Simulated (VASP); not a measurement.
Output of a VASP run:

File OSZICAR:
```
       N       E                     dE             d eps       ncg     rms          rms(c)
DAV:   1     0.781460848133E+02    0.78146E+02   -0.83494E+03  3190   0.134E+03
DAV:   2    -0.224008067248E+02   -0.10055E+03   -0.97057E+02  3683   0.319E+02
DAV:   3    -0.256307903042E+02   -0.32300E+01   -0.31616E+01  4056   0.512E+01
DAV:   4    -0.256745934373E+02   -0.43803E-01   -0.43666E-01  3701   0.570E+00
DAV:   5    -0.256752762859E+02   -0.68285E-03   -0.68240E-03  4076   0.574E-01    0.254E+01
DAV:   6    -0.222722669733E+02    0.34030E+01   -0.16118E+01  3489   0.320E+01    0.980E+00
DAV:   7    -0.222193999314E+02    0.52867E-01   -0.31977E-01  3530   0.518E+00    0.592E+00
DAV:   8    -0.221954006097E+02    0.23999E-01   -0.66101E-02  3443   0.248E+00    0.393E-01
DAV:   9    -0.221940740390E+02    0.13266E-02   -0.10925E-02  3638   0.685E-01    0.192E-01
DAV:  10    -0.221938672628E+02    0.20678E-03   -0.16990E-03  3582   0.384E-01    0.295E-02
DAV:  11    -0.221938510626E+02    0.16200E-04   -0.53461E-05  3783   0.823E-02    0.183E-02
DAV:  12    -0.221938461085E+02    0.49541E-05   -0.86869E-06  3700   0.305E-02    0.823E-03
DAV:  13    -0.221938460535E+02    0.55005E-07   -0.31597E-07  3445   0.702E-03
   1 F= -.22898432E+02 E0= -.22898432E+02  d E =0.000000E+00
```

**OUTCAR**
```
------------------------ aborting loop because EDIFF is reached ----------------------------------------
 Edisp (eV)   -0.70459
  FORCE on cell =-STRESS in cart. coord.  units (eV):
  Direction    XX          YY          ZZ          XY          YZ          ZX
  --------------------------------------------------------------------------------------
  Total       0.00556     0.00556     0.00556    -0.00000    -0.00000     0.00000
  in kB       0.40340     0.40340     0.40340    -0.00000    -0.00000     0.00000
  external pressure =        0.40 kB  Pullay stress =        0.00 kB
  volume of cell :       22.07
      direct lattice vectors                 reciprocal lattice vectors
     0.000000000  2.226415786  2.226415786    -0.224576201  0.224576201  0.224576201
     2.226415786  0.000000000  2.226415786     0.224576201 -0.224576201  0.224576201
     2.226415786  2.226415786  0.000000000     0.224576201  0.224576201 -0.224576201
  FREE ENERGIE OF THE ION-ELECTRON SYSTEM (eV)
  ---------------------------------------------------
  free  energy   TOTEN  =       -22.8984322710 eV

  energy  without entropy=      -22.8984322710  energy(sigma->0) =      -22.89843227

 total charge

# of ion       s       p       d       tot
------------------------------------------
    1        0.302   6.275   2.391   8.968
    2        0.866   1.587   0.000   2.452
--------------------------------------------------
tot          1.168   7.861   2.391  11.420
```
(Selected blocks of OUTCAR.)

### POSCAR
```
TaC
1
   -0.0000000000     2.2264157862     2.2264157862
    2.2264157862     0.0000000000     2.2264157862
    2.2264157862     2.2264157862     0.0000000000
Ta C
1 1
Direct
  0.0000000000   0.0000000000   0.0000000000
  0.5000000000   0.5000000000   0.5000000000
```

Task: Reconstruct the remaining input files.

Result: Several could match; the one computed here: the input of the run itself, PBE GGA with D3 dispersion (zero damping), plane waves, VASP's PBE PAW potentials (set 64).

**INCAR**
```
ALGO  =  Normal
EDIFF  =  1E-7
ENCUT  =  520
GGA  =  PE
ISIF  =  2
ISMEAR  =  -5
IVDW  =  11
LASPH  =  .TRUE.
LCHARG  =  .TRUE.
LMAXMIX  =  6
LORBIT  =  11
LREAL  =  .FALSE.
LWAVE  =  .FALSE.
NEDOS  =  601
NELM  =  100
PREC  =  Accurate
SYSTEM  =  TaC
```

**KPOINTS**
```
Regular mesh
0
gamma
16 16 16
0 0 0
```

POTCAR, in this order: Ta_pv C (PBE.64 set). Program: vasp_std.

For a metal the tetrahedron method with Blöchl corrections gives inexact stress and forces.

The compound is TaC in the rock salt structure. It was relaxed first. The electron count is odd and the run is not spin-polarised, which forces a metal.
